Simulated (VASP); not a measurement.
# TeRh (P6_3mc) in VASP: single point with PBEsol

Aim: the single point of TeRh with PBEsol.

Everything below comes from runs of VASP 6.6.1. Logs are shortened: lines on timing, memory, paths and dates and some standing lists are left out, and cuts for length are marked.

## (1) The cell of the first run

Symmetry: P6_3mc, No. 186, hexagonal system. The conventional cell has a = 4.404 Å, b = 4.404 Å, c = 7.142 Å, α = 90.00°, β = 90.00°, γ = 120.00°. Within 3.5 Å of Rh (site symmetry 3m) lie 4 Te at 2.67 to 2.75 Å. Te (site symmetry 3m) has 4 Rh at 2.67 to 2.75 Å within 3.5 Å.

## (2) Single point, PBEsol

INCAR

```
PREC     = Accurate       # precision mode
ENCUT    = 500            # plane-wave cutoff, eV
EDIFF    = 1E-6           # SCF threshold, eV
ISMEAR   = -1             # smearing method
SIGMA    = 0.1242         # smearing width, eV
LREAL    = False          # projectors in reciprocal space
LASPH    = True           # aspherical terms in the spheres
NELM     = 120            # most SCF steps
ALGO     = Normal         # electronic algorithm
ISIF     = 2              # what is computed and relaxed
LWAVE    = False          # write WAVECAR
LCHARG   = False          # write CHGCAR
GGA      = PS             # functional
NBANDS   = 29             # bands
GGA_COMPAT= False
```

KPOINTS

```
regular mesh
0
Gamma
  5 5 3
```

POSCAR

```
TeRh
1.0
    2.2021670000      3.8142610000      0.0000000000
   -2.2021670000      3.8142610000      0.0000000000
    0.0000000000      0.0000000000      7.1424270000
Rh Te
2 2
Direct
    0.3333300000      0.3333400000      0.0000000000
    0.6666600000      0.6666700000      0.5000000000
    0.3333300000      0.3333400000      0.3850000000
    0.6666600000      0.6666700000      0.8850000000
```

Potentials or basis: VASP PAW PBE potentials, release 64 (Rh_pv, Te).

Command:

```bash
> cat potpaw_PBE.64/Rh_pv/POTCAR potpaw_PBE.64/Te/POTCAR > POTCAR
> mpirun -np 1 vasp_std > vasp.out
```

OUTCAR:

```text
PREC = Accurate
   ENCUT = 500
   EDIFF = 1E-6
   ISMEAR = -1
   LREAL = False
   LASPH = True
   NELM = 120
   ISIF = 2
   GGA = PS

 ion  position               nearest neighbor table
   1  0.333  0.333  0.000-   4 2.67   4 2.67   4 2.67   3 2.75
   2  0.667  0.667  0.500-   3 2.67   3 2.67   3 2.67   4 2.75
   3  0.333  0.333  0.385-   2 2.67   2 2.67   2 2.67   1 2.75
   4  0.667  0.667  0.885-   1 2.67   1 2.67   1 2.67   2 2.75

  LATTYP: Found a hexagonal cell.
 ALAT       =     4.4043304227
 C/A-ratio  =     1.6216828245

  Lattice vectors:

 A1 = (   2.2021670000,  -3.8142610000,   0.0000000000)
 A2 = (   2.2021670000,   3.8142610000,   0.0000000000)
 A3 = (   0.0000000000,   0.0000000000,   7.1424270000)

Analysis of symmetry for initial positions (statically):
=====================================================================
 Subroutine PRICEL returns:
 Original cell was already a primitive cell.

 Routine SETGRP: Setting up the symmetry group for a
 hexagonal supercell.

 Subroutine GETGRP returns: Found  4 space group operations
 (whereof  1 operations were pure point group operations)
 out of a pool of 24 trial point group operations.

The static configuration has the point symmetry C_1 .
 The point group associated with its full space group is C_2v.

Analysis of symmetry for dynamics (positions and initial velocities):
=====================================================================
 Subroutine PRICEL returns:
 Original cell was already a primitive cell.

 Routine SETGRP: Setting up the symmetry group for a
 hexagonal supercell.

 Subroutine GETGRP returns: Found  4 space group operations
 (whereof  1 operations were pure point group operations)
 out of a pool of 24 trial point group operations.

The dynamic configuration has the point symmetry C_1 .
 The point group associated with its full space group is C_2v.

 Subroutine INISYM returns: Found  4 space group operations
 (whereof  1 operations are pure point group operations),
 and found     1 'primitive' translations

----------------------------------------------------------------------------------------

                                     Primitive cell

  volume of cell :     119.9876

  direct lattice vectors                    reciprocal lattice vectors
     2.202167000  3.814261000  0.000000000     0.227049084  0.131086992  0.000000000
    -2.202167000  3.814261000  0.000000000    -0.227049084  0.131086992  0.000000000
     0.000000000  0.000000000  7.142427000     0.000000000  0.000000000  0.140008431

  length of vectors
     4.404330423  4.404330423  7.142427000     0.262173770  0.262173770  0.140008431

  position of ions in fractional coordinates (direct lattice)
     0.333330000  0.333340000  0.000000000
     0.666660000  0.666670000  0.500000000
     0.333330000  0.333340000  0.385000000
     0.666660000  0.666670000  0.885000000

  ion indices of the primitive-cell ions
   primitive index   ion index
                 1           1
                 2           2
                 3           3
                 4           4

----------------------------------------------------------------------------------------

 KPOINTS: regular mesh

Automatic generation of k-mesh.
 Grid dimensions read from file:
 generate k-points for:    5    5    3

 Generating k-lattice:

  Cartesian coordinates                     Fractional coordinates (reciprocal lattice)
     0.045409817  0.026217398  0.000000000     0.200000000  0.000000000  0.000000000
    -0.045409817  0.026217398  0.000000000     0.000000000  0.200000000  0.000000000
     0.000000000  0.000000000  0.046669477     0.000000000  0.000000000  0.333333333

  Length of vectors
     0.052434754  0.052434754  0.046669477

  Shift w.r.t. Gamma in fractional coordinates (k-lattice)
     0.000000000  0.000000000  0.000000000

 Subroutine IBZKPT returns following result:
 ===========================================

 Found     18 irreducible k-points:

 Following reciprocal coordinates:
            Coordinates               Weight
  0.000000  0.000000  0.000000      1.000000
  0.200000 -0.000000  0.000000      4.000000
  0.200000  0.200000  0.000000      2.000000
  0.400000 -0.000000  0.000000      4.000000
  0.400000  0.400000  0.000000      2.000000
  0.400000  0.200000  0.000000      4.000000
[... 10 lines left out ...]
 -0.400000  0.200000  0.333333      8.000000
  0.400000 -0.400000  0.333333      4.000000
   k-points           NKPTS =     18   k-points in BZ     NKDIM =     18   number of bands    NBANDS=     29
   number of dos      NEDOS =    301   number of ions     NIONS =      4
   total plane-waves  NPLWV =  55296
   dimension x,y,z NGX =    32 NGY =   32 NGZ =   54
   dimension x,y,z NGXF=    64 NGYF=   64 NGZF=  108
   ions per type =               2   2
   NGX,Y,Z   is equivalent  to a cutoff of  12.08, 12.08, 12.57 a.u.
   NGXF,Y,Z  is equivalent  to a cutoff of  24.16, 24.16, 25.14 a.u.
 SYSTEM =  unknown system
   PREC   = accura    normal or accurate (medium, high low for compatibility)
   ISTART =      0    job   : 0-new  1-cont  2-samecut
   ICHARG =      2    charge: 1-file 2-atom 10-const
   ISPIN  =      1    spin polarized calculation?
   LNONCOLLINEAR =      F non collinear calculations
   LSORBIT =      F    spin-orbit coupling
   LASPH  =      T    aspherical Exc in radial PAW
   ENCUT  =  500.0 eV  36.75 Ry    6.06 a.u.   8.03  8.03 13.02*2*pi/ulx,y,z
   NELM   =    120;   NELMIN=  2; NELMDL= -5     # of ELM steps
   EDIFF  = 0.1E-05   stopping-criterion for ELM
   LREAL  =      F    real-space projection
   EDIFFG = 0.1E-04   stopping-criterion for IOM
   NSW    =      0    number of steps for IOM
   IBRION =     -1    ionic relax: 0-MD 1-quasi-New 2-CG
   NFREE  =      0    steps in history (QN), initial steepest desc. (CG)
   ISIF   =      2    stress and relaxation
   ISYM   =      2    0-nonsym 1-usesym 2-fastsym
   POTIM  = 0.5000    time-step for ionic-motion
   TEBEG  =    0.0;   TEEND  =   0.0 temperature during run
   PSTRESS=    0.0 pullay stress
   NELECT =      42.0000    total number of electrons
   NUPDOWN=      -1.0000    fix difference up-down
   EMIN   =  10.00;   EMAX   =-10.00  energy-range for DOS
   EFERMI =   0.00;   METHOD = LEGACY
   ISMEAR =    -1;   SIGMA  =   0.12  broadening in eV -4-tet -1-fermi 0-gaus
   EFERMI_NEDOS =   21; number of points for ismear=-14 and -15
   IALGO  =     38    algorithm
   IMIX   =      4    mixing-type and parameters
     AMIX     =   0.40;   BMIX     =  1.00
     AMIX_MAG =   1.60;   BMIX_MAG =  1.00
  volume/ion in A,a.u.               =      30.00       202.43
  Fermi-wavevector in a.u.,A,eV,Ry     =   1.153752  2.180275 18.111307  1.331144
  Thomas-Fermi vector in A             =   2.290394
   LORBIT       =      0    0 simple, 1 ext, 2 COOP (PROOUT), +10 PAW based schemes
   GGA     = PS    functional components
   LHFCALC =     F    Hartree Fock is set to
   AEXX    =    0.0000 exact exchange contribution
   IVDW    =     0    specifies the selected vdW correction
   LEPSILON=     F    determine dielectric tensor
   LRPA    =     F    only Hartree local field effects (RPA)
 non-spin polarized calculation
  energy-cutoff  :      500.00
  volume of cell :      119.99
 maximum number of plane-waves:      3056
   NGX = 17   NGY = 17   NGZ = 27

 number of electron      41.9999998 magnetization

 Free energy of the ion-electron system (eV)
  ---------------------------------------------------
  ext. energy  EPLUGINS =         0.00000000
  ---------------------------------------------------
  free energy    TOTEN  =       -22.45945420 eV

  energy without entropy =      -22.23964506  energy(sigma->0) =      -22.34954963

 E-fermi :   4.6836     XC(G=0):  -9.4802

 val. band max:        4.6609721994   @ k =   0.2000  -0.0000   0.0000
 cond. band min:       4.7045400603   @ k =   0.4000   0.4000   0.3333
 fundamental gap:      0.0435678609
 Fermi energy:         4.6836161173

 k-point     1 :       0.0000    0.0000    0.0000
  band No.  band energies     occupation
      1     -41.0198      2.00000
      2     -41.0198      2.00000
      3     -41.0193      2.00000
      4     -41.0193      2.00000
      5     -40.9457      2.00000
      6     -40.9428      2.00000
[... 21 lines left out ...]
     28      10.7468      0.00000
     29      10.9759      0.00000

 k-point     2 :       0.2000   -0.0000    0.0000
  band No.  band energies     occupation
      1     -41.0206      2.00000
      2     -41.0202      2.00000
      3     -41.0200      2.00000
      4     -41.0195      2.00000
      5     -40.9454      2.00000
      6     -40.9430      2.00000
[... 21 lines left out ...]
     28      11.0650      0.00000
     29      11.3086      0.00000

 k-point     3 :       0.2000    0.2000    0.0000
  band No.  band energies     occupation
      1     -41.0206      2.00000
      2     -41.0202      2.00000
      3     -41.0200      2.00000
      4     -41.0195      2.00000
      5     -40.9454      2.00000
      6     -40.9430      2.00000
[... 21 lines left out ...]
     28      11.0650      0.00000
     29      11.3086      0.00000

 k-point     4 :       0.4000   -0.0000    0.0000
  band No.  band energies     occupation
      1     -41.0220      2.00000
      2     -41.0216      2.00000
      3     -41.0204      2.00000
      4     -41.0198      2.00000
      5     -40.9447      2.00000
      6     -40.9434      2.00000
[... 405 lines left out ...]
     28      10.7913      0.00000
     29      11.4276      0.00000

 k-point    17 :      -0.4000    0.2000    0.3333
  band No.  band energies     occupation
      1     -41.0219      2.00000
      2     -41.0219      2.00000
      3     -41.0207      2.00000
      4     -41.0204      2.00000
      5     -40.9442      2.00000
      6     -40.9439      2.00000
[... 21 lines left out ...]
     28      10.5919      0.00000
     29      11.3627      0.00000

 k-point    18 :       0.4000   -0.4000    0.3333
  band No.  band energies     occupation
      1     -41.0220      2.00000
      2     -41.0219      2.00000
      3     -41.0207      2.00000
      4     -41.0204      2.00000
      5     -40.9442      2.00000
      6     -40.9439      2.00000
[... 21 lines left out ...]
     28      10.5919      0.00000
     29      11.3627      0.00000

------------------------ aborting loop because EDIFF is reached ----------------------------------------

  FORCE on cell =-STRESS in cart. coord.  units (eV):
  Direction    XX          YY          ZZ          XY          YZ          ZX
  --------------------------------------------------------------------------------------
  -------------------------------------------------------------------------------------
  Total       -8.5300477     -8.5296891     -8.5990333      0.0000000      0.0000000      0.0000000
  in kB     -113.9004860   -113.8956977   -114.8216408      0.0000000      0.0000000      0.0000000
  external PRESSURE =    -114.2059415 kB  Pullay stress =       0.0000000 kB

 VOLUME and BASIS-vectors are now :
 -----------------------------------------------------------------------------
  energy-cutoff  :      500.00
  volume of cell :      119.99
      direct lattice vectors                 reciprocal lattice vectors
     2.202167000  3.814261000  0.000000000     0.227049084  0.131086992  0.000000000
    -2.202167000  3.814261000  0.000000000    -0.227049084  0.131086992  0.000000000
     0.000000000  0.000000000  7.142427000     0.000000000  0.000000000  0.140008431

 POSITION                                       TOTAL-FORCE (eV/Angst)
 -----------------------------------------------------------------------------------
     -0.00002      2.54285      0.00000         0.000000     -0.000118      0.331159
     -0.00002      5.08567      3.57121         0.000000      0.000118      0.331159
     -0.00002      2.54285      2.74983         0.000000     -0.000113     -0.331159
     -0.00002      5.08567      6.32105         0.000000      0.000113     -0.331159
 -----------------------------------------------------------------------------------
    total drift:                               -0.000000      0.000000     -0.001676

  FREE ENERGIE OF THE ION-ELECTRON SYSTEM (eV)
  ---------------------------------------------------
  free  energy   TOTEN  =       -22.4594541988 eV

  energy  without entropy=      -22.2396450607  energy(sigma->0) =      -22.34954963
```

It took 47 s on 1 thread of Intel Xeon 8481C, shared host; peak memory 0.24 GiB.

What came out:

| Quantity | Value |
| --- | --- |
| Free energy | -22.4595 eV |
| Pressure | -11.4 GPa |
| Largest force | 0.331 eV/Å |
| Band gap on the k mesh | zero (bands 21 and 22 overlap by 1.84 eV) |

Forces on the atoms (eV/Å):
```
Rh   0.000  0.000  0.331
Rh   0.000  0.000  0.331
Te   0.000  0.000 -0.331
Te   0.000  0.000 -0.331
```

Caveat: the cell stands under tension; the PAW data sets were made with another functional, which shifts forces and pressure a little; spin-orbit coupling is left out, which moves the levels of the heavy elements.

The gap in the log of VASP goes by the Fermi energy; the results here count the filled bands.